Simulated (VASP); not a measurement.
A 71-atom supercell of AlN (wurtzite) holds Ti on the Al site with a neighbouring N vacancy in charge state -2. It is relaxed twice, with the total moment held at 0 and at 2 μB. All values below come from PBE GGA, VASP's PBE PAW potentials (set 64) (plane waves; VASP). Run with PREC = Normal, LREAL = Auto, ISYM = 0, NELECT = 286.0, EDIFF = 1E-5, 400 eV cut-off, 1×1×1 Γ-centred mesh, Gaussian smearing of 0.050 eV, potentials Al N Ti.

The cell is charged, with a uniform compensating background. The supercell is sampled at Γ alone, which is coarse: total energies, pressure and levels can be off, energies of defects by several tenths of an eV.

### Question
Which spin state lies lower, and by how much?

### Answer
The state with 0 μB lies lower, by 0.18 eV.

The cell is a supercell with a defect, built from AlN (wurtzite).
